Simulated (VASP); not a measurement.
# Lattice of NiO across functionals and dispersion corrections, part 3 of 6

Aim: relax NiO at several levels and hold each cell against experiment. The start is a cell from a database of measured crystal structures.

VASP 6.6.1, plane waves and PAW; the level of theory is named at each step.

So far. Step 2 (Magnetic order: ferromagnetic): The run ends ferromagnetic with a largest moment of 1.70 μB, and the mesh shows a gap of 0.72 eV. Step 3 (Magnetic order: antiferromagnetic, q = (0, 0, 1/2)): The energy lies -84.8 meV an atom from the first pattern. The run ends antiferromagnetic with a largest moment of 1.56 μB, and the mesh shows a gap of 2.22 eV.

### 4. Magnetic order: antiferromagnetic, q = (1/2, 1/2, 0)

Level of this step: LDA, DFT+U (Ni d 4 eV), spin-polarised from an antiferromagnetic start; plane waves and PAW (Ni, O) (VASP).

Next, a pattern with opposite moments, which needs a doubled cell; q is given in the reciprocal vectors of the primitive cell.

The input, INCAR:

```
SYSTEM = NiO
PREC = Accurate
ENCUT = 520
EDIFF = 1E-06
NELM = 100
ISMEAR = -1
SIGMA = 0.05
LREAL = .FALSE.
ALGO = Normal
GGA = CA
NBANDS = 24
ISPIN = 2
MAGMOM = 1 -1 0 0
LDAU = .TRUE.
LDAUTYPE = 2
LDAUL = 2 -1
LDAUU = 4 0
LDAUJ = 0 0
LDAUPRINT = 1
LASPH = .TRUE.
LMAXMIX = 4
LORBIT = 11
LWAVE = .FALSE.
LCHARG = .FALSE.
KPAR = 4
ISIF = 2
```

The input, POSCAR:

```
NiO
1.0
    0.0000000000      4.1718032828      4.1718032828
    2.0859016414      2.0859016414      4.1718032828
    2.0859016414      2.0859016414      0.0000000000
Ni O
2 2
Direct
    0.0000000000      0.0000000000      0.0000000000
    0.5000000000      0.0000000000      0.0000000000
    0.0000000000      0.5000000000      0.5000000000
    0.5000000000      0.5000000000      0.5000000000
```

The input, KPOINTS:

```
Automatic mesh
0
Gamma
9 9 9
0 0 0
```

Potentials, in the order of the species: Ni and O (PBE family, release 64).

Launch:

```bash
$ mpirun -np 4 vasp_std
```

The log of the run:

```text
[... set-up lines as in an earlier step ...]
 entering main loop
       N       E                     dE             d eps       ncg     rms          rms(c)
DAV:   1     0.241023807548E+03    0.24102E+03   -0.15309E+04  7432   0.177E+03
DAV:   2    -0.164974120534E+01   -0.24267E+03   -0.22100E+03  7632   0.357E+02
DAV:   3    -0.246170928625E+02   -0.22967E+02   -0.22065E+02  8424   0.127E+02
DAV:   4    -0.250220534070E+02   -0.40496E+00   -0.40427E+00  8104   0.172E+01
DAV:   5    -0.250310933338E+02   -0.90399E-02   -0.90396E-02  8744   0.247E+00    0.214E+01
DAV:   6    -0.240135466338E+02    0.10175E+01   -0.21820E+01  9792   0.953E+01    0.229E+01
DAV:   7    -0.237545037295E+02    0.25904E+00   -0.38597E+00  8968   0.496E+01    0.115E+01
DAV:   8    -0.240132670366E+02   -0.25876E+00   -0.63108E-01 10672   0.111E+01    0.734E+00
DAV:   9    -0.240397045266E+02   -0.26437E-01   -0.12450E-01 10312   0.137E+01    0.174E+00
DAV:  10    -0.240667717747E+02   -0.27067E-01   -0.84360E-02  9576   0.720E+00    0.540E-01
DAV:  11    -0.240651060891E+02    0.16657E-02   -0.13881E-02 10768   0.259E+00    0.116E-01
DAV:  12    -0.240655712076E+02   -0.46512E-03   -0.31085E-03  7528   0.494E-01    0.898E-02
DAV:  13    -0.240655823499E+02   -0.11142E-04   -0.12331E-04 10152   0.131E-01    0.470E-02
DAV:  14    -0.240656113088E+02   -0.28959E-04   -0.40423E-05 10824   0.133E-01    0.160E-02
DAV:  15    -0.240656090099E+02    0.22989E-05   -0.11441E-05  7840   0.371E-02    0.784E-03
DAV:  16    -0.240656086566E+02    0.35328E-06   -0.35477E-06  7496   0.241E-02
   1 F= -.24065609E+02 E0= -.24065602E+02  d E =-.143010E-04  mag=    -0.0000
```

Run time: 81 s. Hardware: 4 MPI ranks of AMD EPYC 7R43, shared host; peak memory 0.87 GiB.

Parts of OUTCAR (step 4):

```text
  LATTYP: Found a simple tetragonal cell.
 ALAT       =     2.9499103910
 C/A-ratio  =     1.4142135624

 Subroutine GETGRP returns: Found 16 space group operations
 (whereof 16 operations were pure point group operations)

The static configuration has the point symmetry D_4h.

 Found     75 irreducible k-points:

   k-points           NKPTS =     75   k-points in BZ     NKDIM =     75   number of bands    NBANDS=     24

   dimension x,y,z NGX =    48 NGY =   40 NGZ =   24
   dimension x,y,z NGXF=    96 NGYF=   80 NGZF=   48

   ENCUT  =  520.0 eV  38.22 Ry    6.18 a.u.  10.97  9.50  5.48*2*pi/ulx,y,z

   NELECT =      32.0000    total number of electrons

atom =   1  type =  1  l = 2

 onsite density matrix

spin component  1

  0.9775  0.0000  0.0000 -0.0000  0.0000
  0.0000  0.9770  0.0000  0.0000  0.0000
  0.0000  0.0000  1.0281 -0.0000 -0.0000
 -0.0000  0.0000 -0.0000  0.9770  0.0000
  0.0000  0.0000 -0.0000  0.0000  1.0282

spin component  2

  0.9736  0.0000  0.0000 -0.0000 -0.0000
  0.0000  0.9747  0.0000  0.0000 -0.0000
  0.0000  0.0000  0.1858 -0.0000  0.0000
 -0.0000  0.0000 -0.0000  0.9747 -0.0000
 -0.0000 -0.0000  0.0000 -0.0000  0.1887

 occupancies and eigenvectors

  o =  0.1858  v =  0.0000  0.0000  0.0000  0.0000  0.0000  0.0000  0.0000 -1.0000 -0.0000 -0.0000      0.0000  0.0000  0.0000  0.0000  0.0000  0.0000  0.0000  0.0000  0.0000  0.0000
  o =  0.1887  v =  0.0000  0.0000  0.0000  0.0000  0.0000  0.0000  0.0000  0.0000  0.0000 -1.0000      0.0000  0.0000  0.0000  0.0000  0.0000  0.0000  0.0000  0.0000  0.0000  0.0000
  o =  0.9736  v =  0.0000  0.0000  0.0000  0.0000  0.0000  1.0000  0.0000  0.0000  0.0000  0.0000      0.0000  0.0000  0.0000  0.0000  0.0000  0.0000  0.0000  0.0000  0.0000  0.0000
  o =  0.9747  v =  0.0000  0.0000  0.0000  0.0000  0.0000  0.0000 -0.3734 -0.0000  0.9277 -0.0000      0.0000  0.0000  0.0000  0.0000  0.0000  0.0000  0.0000  0.0000  0.0000  0.0000
  o =  0.9747  v =  0.0000  0.0000  0.0000  0.0000  0.0000  0.0000  0.9277  0.0000  0.3734  0.0000      0.0000  0.0000  0.0000  0.0000  0.0000  0.0000  0.0000  0.0000  0.0000  0.0000
  o =  0.9770  v =  0.0000 -0.7450  0.0000 -0.6671 -0.0000  0.0000  0.0000  0.0000  0.0000  0.0000      0.0000  0.0000  0.0000  0.0000  0.0000  0.0000  0.0000  0.0000  0.0000  0.0000
  o =  0.9770  v =  0.0000 -0.6671  0.0000  0.7450 -0.0000  0.0000  0.0000  0.0000  0.0000  0.0000      0.0000  0.0000  0.0000  0.0000  0.0000  0.0000  0.0000  0.0000  0.0000  0.0000
  o =  0.9775  v =  1.0000  0.0000  0.0000  0.0000  0.0000  0.0000  0.0000  0.0000  0.0000  0.0000      0.0000  0.0000  0.0000  0.0000  0.0000  0.0000  0.0000  0.0000  0.0000  0.0000
  o =  1.0281  v =  0.0000  0.0000  1.0000 -0.0000 -0.0000  0.0000  0.0000  0.0000  0.0000  0.0000      0.0000  0.0000  0.0000  0.0000  0.0000  0.0000  0.0000  0.0000  0.0000  0.0000
  o =  1.0282  v =  0.0000  0.0000 -0.0000  0.0000 -1.0000  0.0000  0.0000  0.0000  0.0000  0.0000      0.0000  0.0000  0.0000  0.0000  0.0000  0.0000  0.0000  0.0000  0.0000  0.0000

atom =   2  type =  1  l = 2

 onsite density matrix

spin component  1

  0.9736  0.0000  0.0000  0.0000 -0.0000
  0.0000  0.9747  0.0000 -0.0000 -0.0000
  0.0000  0.0000  0.1858 -0.0000  0.0000
  0.0000 -0.0000 -0.0000  0.9747 -0.0000
 -0.0000 -0.0000  0.0000 -0.0000  0.1887

spin component  2

  0.9775  0.0000  0.0000  0.0000  0.0000
  0.0000  0.9770 -0.0000 -0.0000  0.0000
  0.0000 -0.0000  1.0281  0.0000 -0.0000
  0.0000 -0.0000  0.0000  0.9770  0.0000
  0.0000  0.0000 -0.0000  0.0000  1.0282

 occupancies and eigenvectors

  o =  0.1858  v =  0.0000  0.0000 -1.0000  0.0000  0.0000  0.0000  0.0000  0.0000  0.0000  0.0000      0.0000  0.0000  0.0000  0.0000  0.0000  0.0000  0.0000  0.0000  0.0000  0.0000
  o =  0.1887  v =  0.0000  0.0000 -0.0000  0.0000 -1.0000  0.0000  0.0000  0.0000  0.0000  0.0000      0.0000  0.0000  0.0000  0.0000  0.0000  0.0000  0.0000  0.0000  0.0000  0.0000
  o =  0.9736  v =  1.0000  0.0000  0.0000  0.0000  0.0000  0.0000  0.0000  0.0000  0.0000  0.0000      0.0000  0.0000  0.0000  0.0000  0.0000  0.0000  0.0000  0.0000  0.0000  0.0000
  o =  0.9747  v =  0.0000 -0.9995 -0.0000 -0.0307 -0.0000  0.0000  0.0000  0.0000  0.0000  0.0000      0.0000  0.0000  0.0000  0.0000  0.0000  0.0000  0.0000  0.0000  0.0000  0.0000
  o =  0.9747  v =  0.0000 -0.0307 -0.0000  0.9995 -0.0000  0.0000  0.0000  0.0000  0.0000  0.0000      0.0000  0.0000  0.0000  0.0000  0.0000  0.0000  0.0000  0.0000  0.0000  0.0000
  o =  0.9770  v =  0.0000  0.0000  0.0000  0.0000  0.0000  0.0000 -0.3629  0.0000  0.9318  0.0000      0.0000  0.0000  0.0000  0.0000  0.0000  0.0000  0.0000  0.0000  0.0000  0.0000
  o =  0.9770  v =  0.0000  0.0000  0.0000  0.0000  0.0000  0.0000  0.9318 -0.0000  0.3629 -0.0000      0.0000  0.0000  0.0000  0.0000  0.0000  0.0000  0.0000  0.0000  0.0000  0.0000
  o =  0.9775  v =  0.0000  0.0000  0.0000  0.0000  0.0000  1.0000  0.0000  0.0000  0.0000  0.0000      0.0000  0.0000  0.0000  0.0000  0.0000  0.0000  0.0000  0.0000  0.0000  0.0000
  o =  1.0281  v =  0.0000  0.0000  0.0000  0.0000  0.0000  0.0000  0.0000  1.0000  0.0000  0.0000      0.0000  0.0000  0.0000  0.0000  0.0000  0.0000  0.0000  0.0000  0.0000  0.0000
  o =  1.0282  v =  0.0000  0.0000  0.0000  0.0000  0.0000  0.0000 -0.0000  0.0000  0.0000 -1.0000      0.0000  0.0000  0.0000  0.0000  0.0000  0.0000  0.0000  0.0000  0.0000  0.0000

 E-fermi :   7.3754

 spin component 1
 k-point     1 :       0.0000    0.0000    0.0000
  band No.  band energies     occupation
    ...
     12       4.4568      1.00000
     13       4.4568      1.00000
     14       5.0323      1.00000
     15       5.0454      1.00000
     16       5.0454      1.00000
     17       7.7491      0.00057
     18       8.0605      0.00000
     19       9.3413      0.00000
     20      13.6874      0.00000
     21      18.3103      0.00000
    ...

 k-point     2 :       0.1111    0.0000    0.0000
  band No.  band energies     occupation
    ...
     12       4.4432      1.00000
     13       4.4440      1.00000
     14       4.7292      1.00000
     15       5.0902      1.00000
     16       5.1382      1.00000
     17       8.0901      0.00000
     18       8.1347      0.00000
     19       9.9560      0.00000
     20      14.0843      0.00000
     21      18.2616      0.00000
    ...

 k-point     3 :       0.2222    0.0000    0.0000
  band No.  band energies     occupation
    ...
     12       4.4092      1.00000
     13       4.5128      1.00000
     14       4.5690      1.00000
     15       5.3215      1.00000
     16       5.6002      1.00000
     17       8.2345      0.00000
     18       8.8432      0.00000
     19      11.2599      0.00000
     20      15.0638      0.00000
     21      17.8212      0.00000
    ...

 k-point     4 :       0.3333    0.0000    0.0000
  band No.  band energies     occupation
    ...
     12       4.3650      1.00000
     13       4.6843      1.00000
     14       4.7891      1.00000
     15       5.4499      1.00000
     16       6.2869      1.00000
     17       8.2960      0.00000
     18       9.6185      0.00000
     19      12.6886      0.00000
     20      16.2408      0.00000
     21      16.7929      0.00000
    ...

  Total       -2.8577584     -2.8577584     -2.8794825      0.0000000     -0.0000000     -0.0000000
  in kB     -126.1230976   -126.1230976   -127.0818584      0.0000000     -0.0000000     -0.0000000
  external PRESSURE =    -126.4426846 kB  Pullay stress =       0.0000000 kB

  energy-cutoff  :      520.00
  volume of cell :       36.30
      direct lattice vectors                 reciprocal lattice vectors
     0.000000000  4.171803283  4.171803283    -0.239704495  0.239704495  0.000000000
     2.085901641  2.085901641  4.171803283     0.239704495 -0.239704495  0.239704495
     2.085901641  2.085901641  0.000000000     0.239704495  0.239704495 -0.239704495

 POSITION                                       TOTAL-FORCE (eV/Angst)
 -----------------------------------------------------------------------------------
      0.00000      0.00000      0.00000        -0.000000      0.000000      0.000000
      0.00000      2.08590      2.08590        -0.000000     -0.000000     -0.000000
      2.08590      2.08590      2.08590         0.000000     -0.000000      0.000000
      2.08590      4.17180      4.17180         0.000000      0.000000     -0.000000
 -----------------------------------------------------------------------------------
    total drift:                                0.000000      0.000000      0.000000

  FREE ENERGIE OF THE ION-ELECTRON SYSTEM (eV)
  ---------------------------------------------------
  free  energy   TOTEN  =       -24.0656086566 eV

  energy  without entropy=      -24.0655943556  energy(sigma->0) =      -24.06560151

 total charge
# of ion       s       p       d       tot
------------------------------------------
    1        0.350   0.431   8.257   9.037
    2        0.350   0.431   8.257   9.037
    3        1.534   3.437   0.000   4.971
    4        1.534   3.437   0.000   4.971
--------------------------------------------------
tot          3.768   7.736  16.514  28.017

 magnetization (x)
# of ion       s       p       d       tot
------------------------------------------
    1        0.015   0.020   1.689   1.724
    2       -0.015  -0.020  -1.689  -1.724
    3       -0.009  -0.082   0.000  -0.090
    4        0.009   0.082   0.000   0.090
--------------------------------------------------
tot          0.000  -0.000   0.000  -0.000

[... 6 further parts left out ...]
```

At this level the cell is under a tension of 12.6 GPa, so at these settings it is away from equilibrium.

This step gave:

```yaml
scf_cycles: 16
irreducible_k_points: 75
symmetry_operations: 16
free_energy_toten: -24.07 eV
fermi_energy: 7.375 eV
pressure: -12.64 GPa
valence_top_at_k: 0, 0.4444, 0
conduction_bottom_at_k: 0.4444, 0.4444, 0
least_direct_gap_at_k: 0.4444, -0.3333, 0.2222
gap_on_the_k_mesh: 0.7810 eV
least_direct_gap_on_the_k_mesh: 1.488 eV
```

Spin moment in the PAW sphere by atom:

```
atom  spin moment in the PAW sphere (μB)
 Ni1                                1.72
 Ni2                               -1.72
  O3                               -0.09
  O4                                0.09
```

The energy lies +12.2 meV an atom from the first pattern. The run ends antiferromagnetic with a largest moment of 1.72 μB, and the mesh shows a gap of 0.78 eV.

### 5. The orders side by side

This step: collinear orders at LDA, DFT+U (Ni d 4 eV); plane waves and PAW (VASP 6.6.1).

Derived from the runs above.

Patterns, by row:

```
                               start  atoms  energy less that of the first (meV/atom)  largest site moment (μB)          end state
                       ferromagnetic      2                                         0                       1.7      ferromagnetic
  antiferromagnetic, q = (0, 0, 1/2)      4                                     -84.8                      1.56  antiferromagnetic
antiferromagnetic, q = (1/2, 1/2, 0)      4                                      12.2                      1.72  antiferromagnetic
```

The session goes on in the lowest magnetic state found: antiferromagnetic, q = (0, 0, 1/2). The next one lies 84.8 meV an atom higher. The search used LDA + U; the runs below name their own level.

[end of part 3 of 6]

[Lines on the potential files, build, host, timing and source positions are cut from VASP's logs without a mark.]

[Logs are printed without paths, hosts, clocks, repeated set-up lines and the standing remarks that a program may print on its own settings, such as how far it seeks lower states.]

[Hosts, paths, dates, database ids (printed as entryN), source tags and the programs' standing remarks are cut or masked in the printed files.]

[A measured line is paired with the nearest computed mode of its activity, which favours agreement.]

[In band tables of VASP the shares of atoms and orbitals are scaled to a sum of 1 inside the atoms' spheres.]
